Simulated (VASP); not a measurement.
An input for the unnamed code (written as the equivalent of a VASP run, and not itself run):

Unnamed-code input:
```yaml
crystal:
  lattice:
    - [0.0000000, 3.0294736, 3.0294736]
    - [3.0294736, 0.0000000, 3.0294736]
    - [3.0294736, 3.0294736, 0.0000000]
  atoms:
    - { symbol: Sn, position: [0.0000000, 0.0000000, 1.0000000] }
    - { symbol: Se, position: [0.5000000, 0.5000000, 0.5000000] }
kpoints:
  mp_grid: { grid: [9, 9, 9] }
hamiltonian:
  xc: pbe
  pseudopotentials: { kind: paw }
scf:
  occupations: { method: tetrahedron }
  max_iter: 100
output: { forces: true, stress: true, eigenvalues: true }
```

Problem. Write the VASP files for the same calculation (PBE).

Solution. This is not unique; one that fits is 
**INCAR**
```
LREAL  =  .FALSE.   # projection in real space or not
LASPH  =  .TRUE.   # aspherical one-centre terms
LCHARG  =  .TRUE.
SYSTEM  =  SnSe
LWAVE  =  .FALSE.
ISMEAR  =  -5   # tetrahedra, Bloechl
NEDOS  =  601   # DOS grid
ALGO  =  Normal   # blocked Davidson
GGA  =  PE   # PBE
EDIFF  =  1E-7
LMAXMIX  =  4
ISIF  =  2
ENCUT  =  400
LORBIT  =  11   # lm-projected
NELM  =  100   # most electronic steps
PREC  =  Accurate
```

### POSCAR
```
SnSe
3.0294740
  0.0000000000   0.9999998668   0.9999998668
  0.9999998668   0.0000000000   0.9999998668
  0.9999998668   0.9999998668   0.0000000000
Sn Se
1 1
direct
  0.0000000000   0.0000000000   1.0000000000
  0.5000000000   0.5000000000   0.5000000000
```

**KPOINTS**
```
Automatic mesh
0
Gamma
9 9 9
0 0 0
```

POTCAR, in this order: Sn_d Se (PBE.64 set). Program: vasp_std.

Limits of the translation: each code has its own PAW files, so the cut-off isn't converted (ENCUT is set for VASP's; basis.ecutwfc is left out, and the unnamed code then takes the one that its files recommend); the unnamed code stops its SCF on the density residual and VASP on the energy change (EDIFF).

The structure was generated: SnSe was put into the rock salt type (Fm-3m), which need not be its known phase. It was relaxed first, which changed the volume by +27 %.
